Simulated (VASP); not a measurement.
# BiN (Fm-3m) in VASP: vibrations by perturbation theory with RPBE

Aim: the vibrations by perturbation theory of BiN with RPBE.

Everything below comes from runs of VASP 6.6.1. Logs are shortened: lines on timing, memory, paths and dates and some standing lists are left out, and cuts for length are marked.

## 1. The cell of the first run

Symmetry: Fm-3m, No. 225, cubic system. The conventional cell has a = 5.181 Å, b = 5.181 Å, c = 5.181 Å, α = 90.00°, β = 90.00°, γ = 90.00°. Within 3.4 Å of Bi (site symmetry m-3m) lie 6 N at 2.59 Å. N (site symmetry m-3m) has 6 Bi at 2.59 Å within 3.4 Å.

## 2. Vibrations by perturbation theory, RPBE

The input, INCAR:

```
PREC = Accurate ; ENCUT = 520
EDIFF = 1E-8 ; ISMEAR = 0
SIGMA = 0.02 ; LREAL = F
LASPH = T ; NELM = 60
ALGO = Normal ; ISIF = 2
LWAVE = F ; LCHARG = F
GGA = RP ; NBANDS = 17
IBRION = 8 ; NSW = 1
```

The input, KPOINTS:

```
Automatic mesh
0
Gamma
  12 12 12
```

The input, POSCAR:

```
BiN
1.0
    1.8319076816      1.0576538467      2.9915224909
   -1.8319076816      1.0576538467      2.9915224909
    0.0000000000     -2.1153033327      2.9915240326
Bi N
1 1
Direct
    0.5000000000      0.5000000000      0.5000000000
    0.0000000000      0.0000000000      0.0000000000
```

Potentials or basis: VASP PAW PBE potentials, release 64 (Bi_d, N).

On the command line:

```console
> cat potpaw_PBE.64/Bi_d/POTCAR potpaw_PBE.64/N/POTCAR > POTCAR
> mpirun -np 1 vasp_std > vasp.out
```

OUTCAR:

```text
PREC = Accurate
   ENCUT = 520
   EDIFF = 1E-8
   ISMEAR = 0
   LREAL = F
   LASPH = T
   NELM = 60
   ISIF = 2
   GGA = RP
   IBRION = 8
   NSW = 1

 ion  position               nearest neighbor table
   1  0.500  0.500  0.500-   2 2.59   2 2.59   2 2.59   2 2.59   2 2.59   2 2.59
   2  0.000  0.000  0.000-   1 2.59   1 2.59   1 2.59   1 2.59   1 2.59   1 2.59

  LATTYP: Found a face centered cubic cell.
 ALAT       =     5.1814523499

  Lattice vectors:

 A1 = (   1.8319076816,   1.0576538467,   2.9915224909)
 A2 = (  -1.8319076816,   1.0576538467,   2.9915224909)
 A3 = (   0.0000000000,  -2.1153033327,   2.9915240326)

Analysis of symmetry for initial positions (statically):
=====================================================================
 Subroutine PRICEL returns:
 Original cell was already a primitive cell.

 Routine SETGRP: Setting up the symmetry group for a
 face centered cubic supercell.

 Subroutine GETGRP returns: Found 48 space group operations
 (whereof 48 operations were pure point group operations)
 out of a pool of 48 trial point group operations.

The static configuration has the point symmetry O_h .

Analysis of symmetry for dynamics (positions and initial velocities):
=====================================================================
 Subroutine PRICEL returns:
 Original cell was already a primitive cell.

 Routine SETGRP: Setting up the symmetry group for a
 face centered cubic supercell.

 Subroutine GETGRP returns: Found 48 space group operations
 (whereof 48 operations were pure point group operations)
 out of a pool of 48 trial point group operations.

The dynamic configuration has the point symmetry O_h .

 Subroutine INISYM returns: Found 48 space group operations
 (whereof 48 operations are pure point group operations),
 and found     1 'primitive' translations

----------------------------------------------------------------------------------------

                                     Primitive cell

  volume of cell :      34.7768

  direct lattice vectors                    reciprocal lattice vectors
     1.831907682  1.057653847  2.991522491     0.272939518  0.157581758  0.111425887
    -1.831907682  1.057653847  2.991522491    -0.272939518  0.157581758  0.111425887
     0.000000000 -2.115303333  2.991524033     0.000000000 -0.315163354  0.111426117

  length of vectors
     3.663840093  3.663840093  3.663840093     0.334280899  0.334280899  0.334280899

  position of ions in fractional coordinates (direct lattice)
     0.500000000  0.500000000  0.500000000
     0.000000000  0.000000000  0.000000000

  ion indices of the primitive-cell ions
   primitive index   ion index
                 1           1
                 2           2

----------------------------------------------------------------------------------------

 KPOINTS: Automatic mesh

Automatic generation of k-mesh.
 Grid dimensions read from file:
 generate k-points for:   12   12   12

 Generating k-lattice:

  Cartesian coordinates                     Fractional coordinates (reciprocal lattice)
     0.022744960  0.013131813  0.009285491     0.083333333 -0.000000000  0.000000000
    -0.022744960  0.013131813  0.009285491    -0.000000000  0.083333333  0.000000000
     0.000000000 -0.026263613  0.009285510     0.000000000  0.000000000  0.083333333

  Length of vectors
     0.027856742  0.027856742  0.027856742

  Shift w.r.t. Gamma in fractional coordinates (k-lattice)
     0.000000000  0.000000000  0.000000000

 Subroutine IBZKPT returns following result:
[... 74 lines left out ...]
   GGA     = RP    functional components
   LHFCALC =     F    Hartree Fock is set to
   AEXX    =    0.0000 exact exchange contribution
   IVDW    =     0    specifies the selected vdW correction
   LEPSILON=     F    determine dielectric tensor
   LRPA    =     F    only Hartree local field effects (RPA)
 non-spin polarized calculation
 Gauss-broadening in eV      SIGMA  =   0.02
  energy-cutoff  :      520.00
  volume of cell :       34.78
 maximum number of plane-waves:       960
   NGX = 13   NGY = 13   NGZ = 13

--------------------------------------- Ionic step        1  -------------------------------------------

 number of electron      20.0000005 magnetization

 Free energy of the ion-electron system (eV)
  ---------------------------------------------------
  ext. energy  EPLUGINS =         0.00000000
  ---------------------------------------------------
  free energy    TOTEN  =        -9.87541159 eV

  energy without entropy =       -9.87541159  energy(sigma->0) =       -9.87541159

 E-fermi :   8.5456     XC(G=0): -11.0034

 val. band max:        8.4673130930   @ k =  -0.2500   0.1667  -0.0000
 cond. band min:       8.6245793557   @ k =  -0.4167   0.0833   0.0000
 fundamental gap:      0.1572662627
 Fermi energy:         8.5456458409

 k-point     1 :       0.0000    0.0000    0.0000
  band No.  band energies     occupation
      1     -14.6304      2.00000
      2     -14.6304      2.00000
      3     -14.6303      2.00000
      4     -14.5447      2.00000
      5     -14.5447      2.00000
      6      -7.5906      2.00000
[... 457 lines left out ...]
      4     -14.5399      2.00000
      5     -14.5237      2.00000
      6      -4.9951      2.00000
[... 9 lines left out ...]
     16      21.4066      0.00000
     17      23.2327      0.00000

 [... further k-points ...]

------------------------ aborting loop because EDIFF is reached ----------------------------------------

  FORCE on cell =-STRESS in cart. coord.  units (eV):
  Direction    XX          YY          ZZ          XY          YZ          ZX
  --------------------------------------------------------------------------------------
  -------------------------------------------------------------------------------------
  Total       -0.0025141     -0.0025141     -0.0025142     -0.0000000     -0.0000000      0.0000000
  in kB       -0.1158270     -0.1158270     -0.1158294     -0.0000000     -0.0000000      0.0000000
  external PRESSURE =      -0.1158278 kB  Pullay stress =       0.0000000 kB

 VOLUME and BASIS-vectors are now :
 -----------------------------------------------------------------------------
  energy-cutoff  :      520.00
  volume of cell :       34.78
      direct lattice vectors                 reciprocal lattice vectors
     1.831907682  1.057653847  2.991522491     0.272939518  0.157581758  0.111425887
    -1.831907682  1.057653847  2.991522491    -0.272939518  0.157581758  0.111425887
     0.000000000 -2.115303333  2.991524033     0.000000000 -0.315163354  0.111426117

 POSITION                                       TOTAL-FORCE (eV/Angst)
 -----------------------------------------------------------------------------------
      0.00000      0.00000      4.48728        -0.000000     -0.000000     -0.000000
      0.00000      0.00000      0.00000         0.000000      0.000000      0.000000
 -----------------------------------------------------------------------------------
    total drift:                               -0.000000     -0.000000      0.000000

  FREE ENERGIE OF THE ION-ELECTRON SYSTEM (eV)
  ---------------------------------------------------
  free  energy   TOTEN  =        -9.8754115903 eV

  energy  without entropy=       -9.8754115903  energy(sigma->0) =       -9.87541159

[... ionic steps 2 to 3 ...]

--------------------------------------- Ionic step        4  -------------------------------------------

------------------------ aborting loop because EDIFF is reached ----------------------------------------

[... ionic steps 5 to 6 ...]

--------------------------------------- Ionic step        7  -------------------------------------------

 Free energy of the ion-electron system (eV)
  ---------------------------------------------------
  ---------------------------------------------------
  free energy    TOTEN  =        -0.22725612 eV

  energy without entropy =       -0.22725612

------------------------ aborting loop because EDIFF is reached ----------------------------------------

 INTERNAL STRAIN TENSOR  FOR ION    2  DIRECTION 1   (eV/Angst):
 -----------------------------------------------------------------------------
    -0.00282  0.00000  0.00000
     0.00000 -0.00262 -0.00649
     0.00000 -0.00649  0.00197

 INTERNAL STRAIN TENSOR FOR ION    2 for displacements in x,y,z  (eV/Angst):
          X           Y           Z          XY          YZ          ZX
  --------------------------------------------------------------------------------
  x     0.00000     0.00000     0.00000     0.00000     0.00000     0.00000
  y     0.00000     0.00000     0.00000     0.00000     0.00000     0.00000
  z     0.00000     0.00000     0.00000     0.00000     0.00000     0.00000

 SECOND DERIVATIVES (NOT SYMMETRIZED)
 ------------------------------------
               1X          1Y          1Z          2X          2Y          2Z
  1X     2.470180   -0.000000   -0.000000   -2.470180    0.000000    0.000000
  1Y     0.000000    2.470180    0.000000   -0.000000   -2.470180   -0.000000
  1Z    -0.000000    0.000000    2.470230    0.000000   -0.000000   -2.470230
  2X    -2.478477   -0.000000    0.000000    2.478477    0.000000   -0.000000
  2Y     0.000000   -2.478477   -0.000000    0.000000    2.478477    0.000000
  2Z    -0.000000   -0.000000   -2.478527    0.000000    0.000000    2.478527

 Eigenvectors and eigenvalues of the dynamical matrix
 ----------------------------------------------------

   1 f  =    0.002759 THz     0.017336 2PiTHz    0.092035 cm-1     0.011411 meV
             X         Y         Z           dx          dy          dz
      0.000000  0.000002  4.487285    -0.000000   -0.000003   -0.968198
      0.000000  0.000000  0.000000    -0.000000   -0.000001   -0.250186
[... 21 lines left out ...]
   6 f/i=    6.793663 THz    42.685841 2PiTHz  226.612190 cm-1    28.096318 meV
             X         Y         Z           dx          dy          dz
      0.000000  0.000002  4.487285    -0.000000   -0.000000   -0.250186
      0.000000  0.000000  0.000000     0.000000    0.000001    0.968198

--------------------------------------------------------------------------------------------------------

 ELASTIC MODULI CONTR FROM IONIC RELAXATION (kBar)
 Direction    XX          YY          ZZ          XY          YZ          ZX
 --------------------------------------------------------------------------------
 XX           0.0000      0.0000      0.0000      0.0000      0.0000      0.0000
 YY           0.0000      0.0000      0.0000      0.0000      0.0000      0.0000
 ZZ           0.0000      0.0000      0.0000      0.0000      0.0000      0.0000
 XY           0.0000      0.0000      0.0000      0.0000      0.0000      0.0000
 YZ           0.0000      0.0000      0.0000      0.0000      0.0000      0.0000
 ZX           0.0000      0.0000      0.0000      0.0000      0.0000      0.0000
 --------------------------------------------------------------------------------
```

Run time: 7.4 min. Hardware: 1 thread of Intel Xeon Platinum 8488C (Sapphire Rapids), shared host; peak memory 0.44 GiB.

Results:

```
Highest phonon frequency at Γ : 0 cm⁻¹
Most unstable mode            : 227i cm⁻¹
```

Phonon frequencies in cm⁻¹ (negative: imaginary):
| q point | frequencies |
| --- | --- |
| (0.000, 0.000, 0.000) | -227 -227 -227 0 0 0 |

Caveat: some modes are imaginary; the PAW data sets were made with another functional, which shifts forces and pressure a little; spin-orbit coupling is left out, which moves the levels of the heavy elements.
